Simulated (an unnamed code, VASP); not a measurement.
# Cross-check of HfSeS between VASP and the unnamed code, part 2 of 2

One calculation is typed for both programs; each brings its own data sets. How far apart do they land? The cell is taken from a series of runs on this material, whose earlier steps may have relaxed, scaled, displaced or heated it; both programs get it as it stands.

VASP 6.6.1 and the unnamed code.

So far: The starting structure; VASP: zone-centre phonons, LDA, pair 1.

### Step 3. The unnamed code: zone-centre phonons, LDA, pair 1

Level of this step: the unnamed code beside VASP: Kohn-Sham DFT, plane waves, LDA (unnamed code).

The unnamed code runs on its PAW soft_1 files.

The same cell, functional (in two slightly different forms) and mesh now go to the unnamed code, which takes its cutoff from its data sets.

Contents of input.yaml:

```yaml
crystal:
  lattice:
    - [3.6190735974, 0.0, 0.0]
    - [-1.8095367987, 3.1342096735, 0.0]
    - [0.0, 0.0, 30.0]
  atoms:
    - { symbol: Hf, position: [0.0, 0.0, 0.3347765706] }
    - { symbol: S, position: [0.3333333333, 0.6666666667, 0.380857134] }
    - { symbol: Se, position: [0.6666666667, 0.3333333333, 0.2810329621] }
  periodic: [true, true, false]
kpoints:
  mp_grid: { grid: [12, 12, 1] }
hamiltonian:
  xc: lda
  pseudopotentials: { kind: paw, paw: { folder: soft_1 }, xc_functional: pbe }
scf:
  occupations: { method: fixed }
output:
  eigenvalues: true
phonons:
  method: dfpt
```

Launch:

```console
$ dft run input.yaml --threads 8 --pin off --max-ram 16384MiB --backend cpu --events-out ev --progress --plain --runs-dir out
```

Numbers of over 12 decimals in the logs are rounded to 6 here.

What it wrote:

```text
Engine: dft, aarch64-unknown-linux-gnu
Pseudopotentials: kind: paw
Pseudopotential: Hf, paw, valence charge 26, recommended cutoff 420 eV (normal), soft_1/Hf.paw
Pseudopotential: S, paw, valence charge 6, recommended cutoff 420 eV (normal), soft_1/S.paw
Pseudopotential: Se, paw, valence charge 16, recommended cutoff 420 eV (normal), soft_1/Se.paw
Functional definition: SPW92
  exchange = slater_x
  correlation = pw_c
Crystal: 3 atoms, lattice volume = 340.288 Å³
Basis set: ecut = 420 eV, 6581 PW (Γ), exchange–correlation on 50×50×432 points (8 copies of the dense FFT grid, shifted against one another)
Bands: 29, of which v1, the nominal top of the filled ones, is band 24 counted from 1 (23 counted from 0)
Symmetry: 6 space group operations
k-points: 43 of 144 (irreducible under 2 space group operations, time reversal used)
Non-local potential: Hf, projectors of the file, l = 0: 3, l = 1: 2, l = 2: 2, l = 3: 3
Non-local potential: S, projectors of the file, l = 0: 2, l = 1: 2, l = 2: 1
Non-local potential: Se, projectors of the file, l = 0: 2, l = 1: 2, l = 2: 3, l = 3: 1
PAW form: soft (Blöchl's): semilocal exchange-correlation on the pseudo side does not see the compensation charge
PAW frozen core: Hf, regenerated for the run's functional, and the local potential with it (the file was generated under x = pbe(κ = 0.804, μ = 0.219515), c = pbe(β = 0.066725))
PAW frozen core: S, regenerated for the run's functional, and the local potential with it (the file was generated under x = pbe(κ = 0.804, μ = 0.219515), c = pbe(β = 0.066725))
PAW frozen core: Se, regenerated for the run's functional, and the local potential with it (the file was generated under x = pbe(κ = 0.804, μ = 0.219515), c = pbe(β = 0.066725))
PAW one-centre angular grid: Hf, 590 points (default); XC on 64 Gauss nodes
PAW one-centre angular grid: S, 110 points (default); XC on 64 Gauss nodes
PAW one-centre angular grid: Se, 590 points (default); XC on 64 Gauss nodes
Initial density: superposition of atomic densities (neutral atoms: chi_scale 0, normalization atom)
Initial wavefunctions: pseudopotential atomic-orbital guess
Functional: x = slater, c = lda
SCF iter   1: F=—  HF=-21735.221775 eV  |F-HF|=—  |Δ(HF+E_count)|=         —  Δρ=2.04e-2  dr2=2.13e0  ethr=3.10e-3  ⟨swp⟩=6.9  Hψ=5916  notcnv=0  defer=121
preconditioner: auto → Resta (q_TF=auto, 1.968 Å⁻¹)  ε∞=1.9  [insulator: Δε(μ)=1.264 eV  Ē_g=11.928 eV  n_scr=18 (ndim 8)  ℏωp=11.0 eV  f_vac=0.775  ε∞_Penn≈1.9  vacuum switching on, ρ_ref=1.0e-2 e/Å³]
SCF iter   2: F=—  HF=-21734.574187 eV  |F-HF|=—  |Δ(HF+E_count)|=   6.48e-1  Δρ=7.68e-3  dr2=2.88e-1  ethr=3.10e-3  ⟨swp⟩=4.8  Hψ=2979  notcnv=0  defer=121
SCF iter   3: F=—  HF=-21734.527309 eV  |F-HF|=—  |Δ(HF+E_count)|=   4.69e-2  Δρ=4.37e-3  dr2=1.40e-1  ethr=6.00e-4  ⟨swp⟩=4.2  Hψ=2643  notcnv=0  defer=129
SCF iter   4: F=—  HF=-21734.507707 eV  |F-HF|=—  |Δ(HF+E_count)|=   1.96e-2  Δρ=2.04e-3  dr2=4.98e-2  ethr=2.91e-4  ⟨swp⟩=3.6  Hψ=1948  notcnv=0  defer=129
SCF iter   5: F=—  HF=-21734.505292 eV  |F-HF|=—  |Δ(HF+E_count)|=   2.42e-3  Δρ=1.28e-3  dr2=1.38e-2  ethr=1.04e-4  ⟨swp⟩=4.4  Hψ=2399  notcnv=0  defer=129
SCF iter   6: F=—  HF=-21734.503998 eV  |F-HF|=—  |Δ(HF+E_count)|=   1.29e-3  Δρ=5.88e-4  dr2=2.25e-3  ethr=2.89e-5  ⟨swp⟩=2.7  Hψ=1765  notcnv=0  defer=129
SCF iter   7: F=—  HF=-21734.503843 eV  |F-HF|=—  |Δ(HF+E_count)|=   1.55e-4  Δρ=1.19e-4  dr2=8.01e-5  ethr=4.68e-6  ⟨swp⟩=3.3  Hψ=2316  notcnv=0  defer=129
SCF iter   8: F=—  HF=-21734.503838 eV  |F-HF|=—  |Δ(HF+E_count)|=   5.25e-6  Δρ=5.28e-5  dr2=4.69e-6  ethr=1.67e-7  ⟨swp⟩=3.2  Hψ=2518  notcnv=0  defer=129
SCF iter   9: F=—  HF=-21734.503909 eV  |F-HF|=—  |Δ(HF+E_count)|=   7.15e-5  Δρ=1.43e-5  dr2=1.27e-6  ethr=9.76e-9  ⟨swp⟩=3.1  Hψ=2558  notcnv=0  defer=128
SCF iter  10: F=—  HF=-21734.503909 eV  |F-HF|=—  |Δ(HF+E_count)|=   1.96e-7  Δρ=4.29e-6  dr2=9.05e-8  ethr=2.65e-9  ⟨swp⟩=3.1  Hψ=2616  notcnv=0  defer=126
SCF iter  11: F=—  HF=-21734.503909 eV  |F-HF|=—  |Δ(HF+E_count)|=   1.45e-8  Δρ=1.09e-6  dr2=4.34e-9  ethr=1.89e-10  ⟨swp⟩=3.0  Hψ=2628  notcnv=0  defer=127
SCF iter  12: F=—  HF=-21734.503909 eV  |F-HF|=—  |Δ(HF+E_count)|=   7.27e-9  Δρ=4.59e-7  dr2=1.08e-9  ethr=9.04e-12  ⟨swp⟩=3.3  Hψ=2781  notcnv=0  defer=126
SCF iter  13: F=—  HF=-21734.503909 eV  |F-HF|=—  |Δ(HF+E_count)|=   1.80e-9  Δρ=2.00e-7  dr2=1.50e-9  ethr=2.25e-12  ⟨swp⟩=3.9  Hψ=3093  notcnv=0  defer=125
SCF iter  14: F=-21734.503909 eV  HF=-21734.503909 eV  |F-HF|=1.31e-10  |Δ(HF+E_count)|=  1.46e-11  Δρ=4.39e-8  dr2=1.49e-11  ethr=1.00e-12  ⟨swp⟩=26.2  Hψ=12669  notcnv=0
SCF 1 converged in 14 iterations: F = -21734.503909 eV  dr2 = 1.49e-11
  greatest PAW one-centre occupation: 1.000 electrons in one spin orbital (limit 2), on the Se atom at site 2 (counted from 0), in its partial waves of l = 2
DFPT response loops at Γ: preconditioner auto → none (the input reference at scf.mixing.eps_inf says where Resta's filter doesn't serve); β = 0.50; Broyden in place of MSR1
SCF converged after 14 iterations
Free energy (F): -21734.503909 eV
Harris-Foulkes:  -21734.503909 eV  (|F-HF|=1.31e-10)
Internal energy: -21734.503909 eV  (E = F + TS)
E sigma→0 (E₀):  -21734.503909 eV
Fermi energy:    -5.795895 eV
--- Per-component energies (eV) ---
  E_band       = -1313.636244
  E_kinetic    = 625.593783
  E_local      = -124528.095613  (includes V_loc(G=0)·N_el)
  E_nonlocal   = -240.397117
  E_hartree    = 61765.011622
  E_xc         = -437.502309
  E_vxc        = -428.680516  (∫ρ·V_xc dr)
  E_paw        = -10077.678656  (= ΣΔE_a)
  E_vpaw       = -272.079050  (= ΣTr[D̂ρ^β])
  E_aug_tail   = -0.000269  (compensation charges beyond the density's cutoff)
  E_ewald      = 51153.737005
  E_core_change = 4.827646  (= ΣΔE_core)
  E_smearing   = -0.000000  (= −TS)
  E_closure    = -0.000000  (closes the sum)
  Σ components = -21734.503909   (vs F -21734.503909, Δ=0.00e0)
--- Band table (eV; the first three rows and the last of 43) ---
  k-point 0: bands = [... 20 lower, -8.8479, -7.2301, -5.7959, -5.7959, -4.3724, -4.3724, -3.7506, -1.2700, ... 1 higher]
  k-point 1: bands = [... 20 lower, -8.8091, -7.0457, -6.4375, -6.0657, -4.3323, -4.0586, -3.5387, -1.1437, ... 1 higher]
  k-point 2: bands = [... 20 lower, -8.7190, -7.6329, -6.7404, -6.5071, -4.5312, -3.5039, -3.1597, -1.5377, ... 1 higher]
  k-point 42: bands = [... 20 lower, -9.0687, -8.4801, -8.2818, -7.4812, -3.8381, -3.3089, -2.2548, -1.1472, ... 1 higher]
--- Phonons (Γ-DFPT): 6 representative perturbations + reference, on 43 of 144 k-points (Σ response iterations 27) ---
  k mesh reduced under 2 symmetry operations, with k and −k counted as one. Each operation leaves every solved perturbation unchanged. A smaller set is not used because it would not reduce the number of displacements times k-points to solve
  ASR residual: 1.783e-4 → 0.000e0 eV/Å²; symmetrization residual: 2.523e-5 eV/Å²
  ASR residual per site (eV/Å²): 2.57e-5 1.78e-4 7.60e-5
  Γ frequencies (cm⁻¹): 0.00 0.00 0.00 109.08 109.08 222.66 230.74 230.74 312.24
  non-analytic LO–TO correction: not included (Born effective charges unavailable; polar crystals: no LO–TO splitting at Γ)
```

Run time: 59 s. Hardware: 8 threads of Arm Neoverse V1, shared host; peak memory 1.8 GiB.

The column dr2 measures how far the density is from self-consistency, as an energy; F and HF (Harris–Foulkes) agree once it is small.

### Step 4. Comparison

Known differences besides the potentials themselves: fixed occupations in the unnamed code, narrow Gaussian smearing in VASP; the unnamed code cuts the interaction across the vacuum, VASP repeats the sheet without a dipole correction; the data sets hold 48 valence electrons in the unnamed code (on its PAW soft_1 files) and 22 in VASP; the cutoff is 420 eV in the unnamed code and 500 eV in VASP; VASP's log shows a relativistic correction to its local exchange, the unnamed code's none. Total energies have different zeros and are not compared.

Compared:

```csv
quantity,unnamed code,VASP,difference
optical mode 1 to 2 (cm⁻¹),109.1,108.9,+0.15 %
optical mode 3 (cm⁻¹),222.7,222.8,-0.06 %
optical mode 4 to 5 (cm⁻¹),230.7,230.5,+0.08 %
optical mode 6 (cm⁻¹),312.2,312.7,-0.14 %
```

Modes are paired by rising frequency, not by their patterns, so a pair may set unlike modes beside each other; they are those without the splitting of longitudinal modes. Where the cell holds vacuum, a pressure given here is an average over it and none of the material.

### Step 5. The unnamed code: zone-centre phonons, LDA, pair 2

Second derivatives magnify differences that forces hide, and they need a tight electronic threshold.

The cell is taken from a series of runs on this material, whose earlier steps may have relaxed, scaled, displaced or heated it; both programs get it as it stands.

input.yaml, the sections that differ from step 3:

```yaml
crystal:
  lattice:
    - [3.6552643334, 0.0, 0.0]
    - [-1.8276321667, 3.1342096735, 0.0]
    - [0.0, 0.0, 30.0]
  atoms:
    - { symbol: Hf, position: [-0.0001692374, -0.0003384747, 0.334792029] }
    - { symbol: S, position: [0.3342210431, 0.6684420862, 0.3805741181] }
    - { symbol: Se, position: [0.6659481943, 0.3318963885, 0.2813005196] }
  periodic: [true, true, false]
# kpoints, hamiltonian, scf, output, phonons: as in step 3
```

What it wrote:

```text
zone centre: on kpoints.mp_grid the ground state, and the responses unless they are solved on pairs of k-points, stand on 43 of the mesh's 144 k-points, reduced under 2 symmetry operations, with k and −k counted as one. Each operation leaves every solved displacement unchanged or reverses it
[...]
Crystal: 3 atoms, lattice volume = 343.691 Å³
[...]
k-point 2: bands = [... 20 lower, -8.7957, -7.6244, -6.7195, -6.5922, -4.5272, -3.5774, -3.1706, -1.5545, ... 1 higher]
  k-point 42: bands = [... 20 lower, -9.0802, -8.4915, -8.2599, -7.4687, -3.8536, -3.3001, -2.4238, -1.1549, ... 1 higher]
[...]
ASR residual: 6.026e-5 → 0.000e0 eV/Å²; symmetrization residual: 7.276e-6 eV/Å²
  ASR residual per site (eV/Å²): 3.13e-5 2.14e-5 6.03e-5
  Γ frequencies (cm⁻¹): 0.00 0.00 0.00 108.65 109.53 220.81 229.79 230.30 309.02
[...]
[key lines of the parts left out:]
SCF converged after 14 iterations
Free energy (F): -21734.501133 eV
Fermi energy:    -5.814573 eV
```

Wall time 79 s (8 threads of Arm Neoverse V1, shared host); peak memory 1.8 GiB.

### Step 6. VASP: zone-centre phonons, LDA, pair 2

The same cell, functional (in two slightly different forms) and mesh now go to VASP, with its own data sets.

Contents of INCAR:

```
SYSTEM = HfSeS
PREC = Accurate
ENCUT = 500
EDIFF = 1E-08
NELM = 120
ISMEAR = 0
SIGMA = 0.01
LREAL = .FALSE.
ALGO = Normal
GGA = PW92
NBANDS = 17
LASPH = .TRUE.
LORBIT = 11
LWAVE = .FALSE.
LCHARG = .FALSE.
ISIF = 2
IBRION = 8
GGA_COMPAT = .FALSE.
EFERMI = MIDGAP
NELMDL = -8
KPAR = 2
```

Contents of POSCAR:

```
HfSeS
1.0
    3.6552643334      0.0000000000      0.0000000000
   -1.8276321667      3.1342096735      0.0000000000
    0.0000000000      0.0000000000     30.0000000000
Hf S Se
1 1 1
Direct
    0.9998307626      0.9996615253      0.3347920290
    0.3342210431      0.6684420862      0.3805741181
    0.6659481942      0.3318963885      0.2813005196
```

Contents of KPOINTS:

```
Automatic mesh
0
Gamma
12 12 1
0 0 0
```

PAW data sets: Hf_pv, S and Se (LDA family, release 64).

Launch:

```console
$ mpirun -np 2 vasp_std
```

What it wrote:

```text
[banner, memory and clock lines left out]
running    2 mpi-ranks, on    1 nodes
[...]
[... a notice as in an earlier step ...]

 LDA part: xc-table for (Slater(with rela. corr.)+PW92), standard interpolation
 POSCAR, INCAR and KPOINTS ok, starting setup
[...]
entering main loop
       N       E                     dE             d eps       ncg     rms          rms(c)
DAV:   1     0.111748946311E+03    0.11175E+03   -0.89631E+03  1814   0.884E+02
DAV:   2    -0.108108335023E+02   -0.12256E+03   -0.11978E+03  1965   0.164E+02
DAV:   3    -0.251383801117E+02   -0.14328E+02   -0.14284E+02  2109   0.568E+01
DAV:   4    -0.253575373266E+02   -0.21916E+00   -0.21867E+00  2099   0.864E+00
[...]
DAV:  29    -0.237912363566E+02   -0.96782E-07    0.14239E-10  1440   0.676E-05    0.107E-04
DAV:  30    -0.237912363959E+02   -0.39282E-07    0.30074E-10  1515   0.486E-05    0.399E-05
DAV:  31    -0.237912364037E+02   -0.78062E-08    0.45431E-10  1370   0.241E-05
   1 F= -.23791236E+02 E0= -.23791236E+02  d E =0.000000E+00
[...]
RMM:  12    -0.794199470909E-01   -0.34057E-07    0.40877E-08  2813   0.599E-05    0.286E-05
RMM:  13    -0.794199789155E-01   -0.31825E-07    0.44484E-08  2798   0.418E-05    0.627E-06
RMM:  14    -0.794199882115E-01   -0.92960E-08    0.50175E-08  2519   0.360E-05    0.485E-06
 first order change of Fermi-energy  -0.76810E-01
 force on displaced ion       3 direction 2 :  -0.000  -3.885  -0.115
 Linear response progress:
  Degree of freedom:   9/  9
       N       E                     dE             d eps       ncg     rms          rms(c)
RMM:   1    -0.120811346787E+00   -0.12081E+00    0.69603E-02  3634   0.141E+00
RMM:   2    -0.120713738546E+00    0.97608E-04   -0.22294E-03  2575   0.236E-01    0.532E-01
RMM:   3    -0.120614740832E+00    0.98998E-04   -0.33143E-04  2584   0.825E-02    0.323E-01
RMM:   4    -0.120704952030E+00   -0.90211E-04   -0.13728E-04  2525   0.502E-02    0.292E-02
[...]
RMM:  14    -0.120653553843E+00   -0.21338E-07    0.86749E-09  2882   0.103E-04    0.110E-04
RMM:  15    -0.120653564089E+00   -0.10246E-07    0.26013E-08  2857   0.592E-05    0.392E-05
RMM:  16    -0.120653571285E+00   -0.71956E-08    0.14085E-08  2914   0.622E-05    0.129E-05
 first order change of Fermi-energy  -0.63650E+00
 force on displaced ion       3 direction 3 :   0.000  -0.131 -10.300
 Linear response finished
```

From OUTCAR (step 6):

```text
  Total       -0.6482860     -0.1982064     -0.1025756      0.0000000      0.0002413      0.0000000
  in kB       -3.0221020     -0.9239747     -0.4781746      0.0000000      0.0011250      0.0000000
  external PRESSURE =      -1.4747505 kB  Pullay stress =       0.0000000 kB

 POSITION                                       TOTAL-FORCE (eV/Angst)
 -----------------------------------------------------------------------------------
      1.82763      3.13315     10.04376        -0.000000      0.000216      0.021257
      0.00000      2.09504     11.41722         0.000000     -0.000072     -0.041326
      1.82763      1.04023      8.43902        -0.000000     -0.000144      0.020069
 -----------------------------------------------------------------------------------
    total drift:                                0.000000     -0.000077      0.000047

[... 2 further parts left out ...]
```

### Step 7. Side by side

What differs besides the data sets and the points named for the pairs above, as far as they apply: the data sets hold 48 valence electrons in the unnamed code (on its PAW soft_1 files) and 22 in VASP. Total energies have different zeros and are not compared.

Both answers:

```csv
quantity,unnamed code,VASP,difference
optical mode 1 (cm⁻¹),108.7,108.2,+0.41 %
optical mode 2 (cm⁻¹),109.5,109.2,+0.27 %
optical mode 3 (cm⁻¹),220.8,220.8,-0.02 %
optical mode 4 (cm⁻¹),229.8,229.4,+0.19 %
optical mode 5 (cm⁻¹),230.3,230.1,+0.10 %
optical mode 6 (cm⁻¹),309.0,309.5,-0.14 %
```

Modes are paired by rising frequency, not by their patterns, so a pair may set unlike modes beside each other; they are those without the splitting of longitudinal modes. Where the cell holds vacuum, a pressure given here is an average over it and none of the material.

### Step 8. Outcome

| Item | Value |
| --- | --- |
| r.m.s. difference of the optical zone-centre modes, each program's sorted by frequency (zone-centre phonons, LDA, pair 1) | 0.23 cm⁻¹ |
| r.m.s. difference of the optical zone-centre modes, each program's sorted by frequency (zone-centre phonons, LDA, pair 2) | 0.34 cm⁻¹ |

**Reading.** The r.m.s. difference of the optical zone-centre modes, each program's sorted by frequency is 0.23 cm⁻¹ (zone-centre phonons, LDA, pair 1). The data sets hold unlike numbers of valence electrons (48 in the unnamed code and 22 in VASP), so part of the differences may come from the potentials. Such differences can come from data sets, numerical settings and the points named under the comparisons, not from the functional's error against experiment.

[Lines on the potential files, build, host, timing and source positions are cut from VASP's logs without a mark.]

[Logs are printed without paths, hosts, clocks, repeated set-up lines and the standing remarks that a program may print on its own settings, such as how far it seeks lower states.]

[Hosts, paths, dates, database ids (printed as entryN), source tags and the programs' standing remarks are cut or masked in the printed files.]

[VASP runs that did not converge can be left out without a line of their own.]
